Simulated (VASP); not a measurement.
Output of a VASP run:

File OSZICAR:
```
...
DAV:   1    -0.186469585982E+02   -0.26713E-01   -0.12164E+00   592   0.869E+00    0.107E+00
DAV:   2    -0.186261535812E+02    0.20805E-01   -0.97381E-02   616   0.251E+00    0.433E-01
DAV:   3    -0.186213620543E+02    0.47915E-02   -0.13567E-02   816   0.744E-01    0.180E-01
DAV:   4    -0.186208309726E+02    0.53108E-03   -0.21630E-03   840   0.255E-01    0.119E-01
DAV:   5    -0.186207131025E+02    0.11787E-03   -0.14646E-03   840   0.195E-01    0.466E-02
DAV:   6    -0.186206777144E+02    0.35388E-04   -0.15420E-04   728   0.891E-02    0.128E-02
DAV:   7    -0.186206655643E+02    0.12150E-04   -0.34191E-05   736   0.343E-02    0.648E-03
DAV:   8    -0.186206643469E+02    0.12174E-05   -0.11520E-06   648   0.714E-03    0.250E-03
DAV:   9    -0.186206641795E+02    0.16741E-06   -0.78558E-07   520   0.532E-03
  18 F= -.18620664E+02 E0= -.18620664E+02  d E =-.101758E-02
       N       E                     dE             d eps       ncg     rms          rms(c)
DAV:   1    -0.186210048043E+02   -0.34046E-03   -0.11049E-02   544   0.784E-01    0.728E-02
DAV:   2    -0.186208560451E+02    0.14876E-03   -0.69714E-04   576   0.178E-01    0.345E-02
DAV:   3    -0.186208248549E+02    0.31190E-04   -0.66276E-05   728   0.504E-02    0.167E-02
DAV:   4    -0.186208128532E+02    0.12002E-04   -0.32134E-05   712   0.316E-02    0.609E-03
DAV:   5    -0.186208106440E+02    0.22092E-05   -0.65872E-06   808   0.117E-02    0.431E-03
DAV:   6    -0.186208087177E+02    0.19263E-05   -0.16278E-06   584   0.796E-03    0.140E-03
DAV:   7    -0.186208084775E+02    0.24013E-06   -0.46507E-07   328   0.389E-03
  19 F= -.18620808E+02 E0= -.18620808E+02  d E =-.144298E-03
       N       E                     dE             d eps       ncg     rms          rms(c)
DAV:   1    -0.186229001513E+02   -0.20914E-02   -0.99090E-02   544   0.235E+00    0.218E-01
DAV:   2    -0.186215609074E+02    0.13392E-02   -0.62412E-03   592   0.531E-01    0.103E-01
DAV:   3    -0.186212782630E+02    0.28264E-03   -0.57857E-04   720   0.149E-01    0.502E-02
DAV:   4    -0.186211712920E+02    0.10697E-03   -0.28797E-04   712   0.962E-02    0.181E-02
DAV:   5    -0.186211527555E+02    0.18536E-04   -0.58955E-05   824   0.353E-02    0.128E-02
DAV:   6    -0.186211382678E+02    0.14488E-04   -0.14611E-05   728   0.237E-02    0.432E-03
DAV:   7    -0.186211363684E+02    0.18994E-05   -0.42635E-06   688   0.107E-02    0.232E-03
DAV:   8    -0.186211360222E+02    0.34616E-06   -0.48109E-07   392   0.472E-03
  20 F= -.18621136E+02 E0= -.18621136E+02  d E =-.471843E-03
       N       E                     dE             d eps       ncg     rms          rms(c)
DAV:   1    -0.186283255915E+02   -0.71892E-02   -0.39335E-01   544   0.467E+00    0.435E-01
DAV:   2    -0.186229921892E+02    0.53334E-02   -0.25043E-02   592   0.106E+00    0.206E-01
DAV:   3    -0.186218779418E+02    0.11142E-02   -0.22248E-03   720   0.293E-01    0.100E-01
DAV:   4    -0.186214607808E+02    0.41716E-03   -0.11450E-03   704   0.192E-01    0.357E-02
DAV:   5    -0.186213896055E+02    0.71175E-04   -0.23149E-04   816   0.701E-02    0.253E-02
DAV:   6    -0.186213331882E+02    0.56417E-04   -0.57282E-05   728   0.470E-02    0.877E-03
DAV:   7    -0.186213251373E+02    0.80508E-05   -0.18223E-05   752   0.221E-02    0.465E-03
DAV:   8    -0.186213237272E+02    0.14101E-05   -0.20377E-06   584   0.941E-03    0.342E-03
DAV:   9    -0.186213231372E+02    0.59002E-06   -0.16002E-06   576   0.735E-03
  21 F= -.18621323E+02 E0= -.18621323E+02  d E =-.658958E-03
```

File OUTCAR:
```
------------------------ aborting loop because EDIFF is reached ----------------------------------------
  FORCE on cell =-STRESS in cart. coord.  units (eV):
  Direction    XX          YY          ZZ          XY          YZ          ZX
  --------------------------------------------------------------------------------------
  Total        0.0109255      0.0109255     -0.0336120     -0.0000000      0.0000000      0.0000000
  in kB        0.1694560      0.1694561     -0.5213248     -0.0000000      0.0000000      0.0000000
  external PRESSURE =      -0.0608042 kB  Pullay stress =       0.0000000 kB
  volume of cell :      103.30
      direct lattice vectors                 reciprocal lattice vectors
     1.922089485 -3.329156885 -0.000000000     0.260133570 -0.150188176 -0.000000000
     1.922089485  3.329156885  0.000000000     0.260133570  0.150188176  0.000000000
    -0.000000000 -0.000000000  8.071577767    -0.000000000 -0.000000000  0.123891515
  FREE ENERGIE OF THE ION-ELECTRON SYSTEM (eV)
  ---------------------------------------------------
  free  energy   TOTEN  =       -18.6213231372 eV

  energy  without entropy=      -18.6213231372  energy(sigma->0) =      -18.62132314

 reached required accuracy - stopping structural energy minimisation
```
(Selected blocks of OUTCAR.)

### POSCAR
```
ZrSe2
1
    1.9250732276    -3.3343248797     0.0000000000
    1.9250732276     3.3343248797    -0.0000000000
    0.0000000000    -0.0000000000     7.3941950150
Zr Se
1 2
Direct
  0.0000000000   0.0000000000   0.0000000000
  0.3333330000   0.6666670000   0.2131695025
  0.6666670000   0.3333330000   0.7868304975
```

Q: Reconstruct the remaining input files.

A: This is not unique; one that fits is the input of the run itself, RPBE GGA, plane waves, VASP's PBE PAW potentials (set 64).

### INCAR
```
# general
SYSTEM  = ZrSe2
PREC    = Accurate
ENCUT   = 520
LREAL   = F
LASPH   = T   # aspherical one-centre terms

# electronic loop
EDIFF   = 1E-6
NELM    = 100   # most electronic steps
ALGO    = Normal   # blocked Davidson
LMAXMIX = 4   # l cut-off of mixed one-centre charges

# smearing
ISMEAR  = 0   # Gaussian
SIGMA   = 0.05

# functional
GGA     = RP   # RPBE

# ions
IBRION  = 2
NSW     = 60
ISIF    = 3   # ions, shape and volume
EDIFFG  = -0.02   # ionic stop

# output
LWAVE   = F
LCHARG  = F
```

File KPOINTS:
```
Automatic mesh
0
G
  6 6 3
```

POTCAR, in this order: Zr_sv Se (PBE.64 set). Program: vasp_std.

Energy and stress use the plane-wave basis of the starting cell. Without a dispersion term in the relaxation, distances and binding between the weakly bound layers, chains or molecules are unreliable, and so is what depends on them.

The compound is ZrSe2 in the 1T layered structure. This run relaxes it. Symmetry was kept, so distortions that lower it aren't found. The start is the result of an earlier pass.
